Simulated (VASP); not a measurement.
Output of a VASP run:

### OSZICAR
```
...
DAV:   2    -0.198807995953E+02    0.12851E-02   -0.14267E-01  2344   0.332E+00    0.608E-01
DAV:   3    -0.198746786299E+02    0.61210E-02   -0.55029E-02  2448   0.168E+00    0.166E-01
DAV:   4    -0.198742322780E+02    0.44635E-03   -0.41113E-03  2040   0.575E-01    0.847E-02
DAV:   5    -0.198743126958E+02   -0.80418E-04   -0.31720E-04  2416   0.140E-01    0.481E-02
DAV:   6    -0.198743419574E+02   -0.29262E-04   -0.52720E-05  2928   0.375E-02    0.320E-02
DAV:   7    -0.198743711765E+02   -0.29219E-04   -0.40595E-05  2632   0.440E-02    0.114E-02
DAV:   8    -0.198743706673E+02    0.50925E-06   -0.15054E-05  2328   0.251E-02    0.731E-03
DAV:   9    -0.198743715654E+02   -0.89807E-06   -0.18655E-06  1520   0.126E-02
   7 F= -.21105869E+02 E0= -.21106066E+02  d E =-.874686E-03
       N       E                     dE             d eps       ncg     rms          rms(c)
DAV:   1    -0.198903345606E+02   -0.15964E-01   -0.11436E+00  2528   0.114E+01    0.157E+00
DAV:   2    -0.198836438796E+02    0.66907E-02   -0.55020E-01  2344   0.653E+00    0.119E+00
DAV:   3    -0.198608339029E+02    0.22810E-01   -0.21815E-01  2440   0.332E+00    0.337E-01
DAV:   4    -0.198589845740E+02    0.18493E-02   -0.17237E-02  2088   0.118E+00    0.173E-01
DAV:   5    -0.198592905637E+02   -0.30599E-03   -0.12556E-03  2384   0.289E-01    0.972E-02
DAV:   6    -0.198594065862E+02   -0.11602E-03   -0.20379E-04  2936   0.730E-02    0.639E-02
DAV:   7    -0.198595131153E+02   -0.10653E-03   -0.15632E-04  2648   0.858E-02    0.206E-02
DAV:   8    -0.198595136673E+02   -0.55204E-06   -0.62314E-05  2416   0.522E-02    0.153E-02
DAV:   9    -0.198595155224E+02   -0.18551E-05   -0.72956E-06  1968   0.241E-02    0.704E-03
DAV:  10    -0.198595155995E+02   -0.77118E-07   -0.20138E-07   968   0.462E-03
   8 F= -.21105737E+02 E0= -.21106017E+02  d E =-.742824E-03
       N       E                     dE             d eps       ncg     rms          rms(c)
DAV:   1    -0.198780727637E+02   -0.18557E-01   -0.36468E-01  2488   0.645E+00    0.906E-01
DAV:   2    -0.198767682908E+02    0.13045E-02   -0.19354E-01  2320   0.387E+00    0.696E-01
DAV:   3    -0.198685105257E+02    0.82578E-02   -0.68386E-02  2432   0.190E+00    0.181E-01
DAV:   4    -0.198679984957E+02    0.51203E-03   -0.46614E-03  2032   0.609E-01    0.911E-02
DAV:   5    -0.198680856796E+02   -0.87184E-04   -0.39734E-04  2432   0.145E-01    0.525E-02
DAV:   6    -0.198681193456E+02   -0.33666E-04   -0.82213E-05  2912   0.486E-02    0.339E-02
DAV:   7    -0.198681444000E+02   -0.25054E-04   -0.54772E-05  2592   0.512E-02    0.157E-02
DAV:   8    -0.198681453836E+02   -0.98364E-06   -0.16276E-05  2272   0.260E-02    0.706E-03
DAV:   9    -0.198681447565E+02    0.62710E-06   -0.24622E-06  1472   0.143E-02
   9 F= -.21106031E+02 E0= -.21106269E+02  d E =-.103677E-02
       N       E                     dE             d eps       ncg     rms          rms(c)
DAV:   1    -0.198694718791E+02   -0.13265E-02   -0.41630E-02  1856   0.169E+00    0.173E-01
DAV:   2    -0.198694793596E+02   -0.74806E-05   -0.22155E-03  1952   0.452E-01    0.719E-02
DAV:   3    -0.198694315855E+02    0.47774E-04   -0.31875E-04  2360   0.115E-01    0.473E-02
DAV:   4    -0.198694256481E+02    0.59374E-05   -0.23654E-04  2408   0.129E-01    0.220E-02
DAV:   5    -0.198694207957E+02    0.48524E-05   -0.41124E-05  2400   0.459E-02    0.105E-02
DAV:   6    -0.198694217830E+02   -0.98731E-06   -0.57786E-06  2632   0.161E-02
  10 F= -.21106152E+02 E0= -.21106396E+02  d E =-.120602E-03
```

**OUTCAR**
```
------------------------ aborting loop because EDIFF is reached ----------------------------------------
 Edisp (eV)   -1.23673
  FORCE on cell =-STRESS in cart. coord.  units (eV):
  Direction    XX          YY          ZZ          XY          YZ          ZX
  --------------------------------------------------------------------------------------
  Total      -0.00086    -0.00086    -0.05255     0.00000    -0.00000     0.00000
  in kB      -0.02555    -0.02555    -1.56804     0.00000    -0.00000     0.00000
  external pressure =       -0.54 kB  Pullay stress =        0.00 kB
  volume of cell :       53.69
      direct lattice vectors                 reciprocal lattice vectors
     3.354576349 -0.000000000  0.000000000     0.298100236  0.172108230 -0.000000000
    -1.677288174  2.905148692  0.000000000     0.000000000  0.344216461 -0.000000000
    -0.000000000  0.000000000  5.509308046    -0.000000000 -0.000000000  0.181510998
  FREE ENERGIE OF THE ION-ELECTRON SYSTEM (eV)
  ---------------------------------------------------
  free  energy   TOTEN  =       -21.1061520133 eV

  energy  without entropy=      -21.1068840998  energy(sigma->0) =      -21.10639604

 reached required accuracy - stopping structural energy minimisation
```
(Selected blocks of OUTCAR.)

POSCAR:
```
TiS2
1
    3.3412064292    -0.0000000000    -0.0000000000
   -1.6706032146     2.8935699975     0.0000000000
   -0.0000000000    -0.0000000000     5.6057011808
Ti S
1 2
Direct
  0.0000000000   0.0000000000   0.0000000000
  0.3333330000   0.6666670000   0.2565286469
  0.6666670000   0.3333330000   0.7434713531
```

Problem. Reconstruct the remaining input files.

Solution. One answer among several that fit: the input of the run itself, PBE GGA with D3 dispersion (Becke-Johnson damping), plane waves, VASP's PBE PAW potentials (set 64).

**KPOINTS**
```
Automatic mesh
0
Gamma
10 10 5
0 0 0
```

**INCAR**
```
ALGO=Normal
EDIFF=1E-6
EDIFFG=-0.02
ENCUT=480
GGA=PE
IBRION=2
ISIF=3
ISMEAR=1
IVDW=12
LASPH=.TRUE.
LCHARG=.FALSE.
LMAXMIX=4
LREAL=.FALSE.
LWAVE=.FALSE.
NELM=100
NSW=60
PREC=Accurate
SIGMA=0.1
SYSTEM=TiS2
```

POTCAR, in this order: Ti_sv S (PBE.64 set). Program: vasp_std.

The compound is TiS2 in the 1T layered structure. This run relaxes it. Symmetry was kept, so distortions that lower it aren't found. The start is the result of an earlier pass.
